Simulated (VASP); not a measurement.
Calculation: PBE GGA, VASP's PBE PAW potentials (set 64) (plane waves; VASP 6.6.1).

The input files of a VASP run:

File POSCAR:
```
TlBr
1
    3.9900000000     0.0000000000     0.0000000000
    0.0000000000     3.9900000000     0.0000000000
    0.0000000000     0.0000000000     3.9900000000
Tl Br
1 1
Direct
  0.0000000000   0.0000000000   0.0000000000
  0.5000000000   0.5000000000   0.5000000000
```

### KPOINTS
```
Automatic mesh
0
G
  6 6 6
```

**INCAR**
```
ALGO  =  All
SYSTEM  =  TlBr
ISIF  =  2   # forces and stress, cell fixed
LCHARG  =  .FALSE.
LREAL  =  .FALSE.
GGA  =  PE   # PBE
NELM  =  100   # most electronic steps
ENCUT  =  400   # plane-wave cut-off (eV)
LWAVE  =  .FALSE.
PREC  =  Accurate
EDIFF  =  1E-6   # SCF stop (eV)
ISMEAR  =  0   # Gaussian
LMAXMIX  =  4
LASPH  =  .TRUE.   # aspherical one-centre terms
SIGMA  =  0.05
```

POTCAR, in this order: Tl_d Br (PBE.64 set). Program: vasp_std.

The resulting files:

File OSZICAR:
```
       N       E                     dE             d eps       ncg     rms           ort
DAV:   1     0.810831900740E+02    0.81083E+02   -0.87547E+03   280   0.105E+03
DAV:   2    -0.261916992778E+01   -0.83702E+02   -0.80541E+02   280   0.213E+02
DAV:   3    -0.579066386639E+01   -0.31715E+01   -0.31652E+01   280   0.376E+01
DAV:   4    -0.580696034537E+01   -0.16296E-01   -0.16296E-01   280   0.340E+00
DAV:   5    -0.580712586601E+01   -0.16552E-03   -0.16552E-03   280   0.319E-01
SDA:   6    -0.517723806143E+01    0.62989E+00   -0.16552E-03   280   0.139E+01   0.000E+00
CGA:   7    -0.548603822852E+01   -0.30880E+00   -0.30942E+00   280   0.113E+00  -0.149E-01
CGA:   8    -0.552413978758E+01   -0.38102E-01   -0.38320E-01   280   0.272E-01  -0.145E-02
CGA:   9    -0.553409457254E+01   -0.99548E-02   -0.99871E-02   280   0.362E-02  -0.200E-03
CGA:  10    -0.553527221186E+01   -0.11776E-02   -0.11771E-02   280   0.360E-03   0.600E-05
CGA:  11    -0.553539570788E+01   -0.12350E-03   -0.12351E-03   280   0.385E-04  -0.113E-06
CGA:  12    -0.553540865601E+01   -0.12948E-04   -0.13117E-04   280   0.501E-05  -0.190E-05
CGA:  13    -0.553541005734E+01   -0.14013E-05   -0.13855E-05   280   0.681E-06   0.526E-06
CGA:  14    -0.553541037000E+01   -0.31266E-06   -0.31643E-06   280   0.146E-06  -0.240E-07
   1 F= -.55354104E+01 E0= -.55354104E+01  d E =-.205140E-12
```

### OUTCAR
```
------------------------ aborting loop because EDIFF is reached ----------------------------------------
  FORCE on cell =-STRESS in cart. coord.  units (eV):
  Direction    XX          YY          ZZ          XY          YZ          ZX
  --------------------------------------------------------------------------------------
  Total        0.3856787      0.3856787      0.3856787     -0.0000000     -0.0000000      0.0000000
  in kB        9.7278645      9.7278645      9.7278645     -0.0000000     -0.0000000      0.0000000
  external PRESSURE =       9.7278645 kB  Pullay stress =       0.0000000 kB
  volume of cell :       63.52
      direct lattice vectors                 reciprocal lattice vectors
     3.990000000  0.000000000  0.000000000     0.250626566  0.000000000  0.000000000
     0.000000000  3.990000000  0.000000000     0.000000000  0.250626566  0.000000000
     0.000000000  0.000000000  3.990000000     0.000000000  0.000000000  0.250626566
  FREE ENERGIE OF THE ION-ELECTRON SYSTEM (eV)
  ---------------------------------------------------
  free  energy   TOTEN  =        -5.5354103700 eV

  energy  without entropy=       -5.5354103700  energy(sigma->0) =       -5.53541037
```
(Selected blocks of OUTCAR.)

The compound is TlBr in the CsCl type structure. The cell was not relaxed at this level. The run is one of a series of settings (ALGO = All against the base run), some of them coarse on purpose.
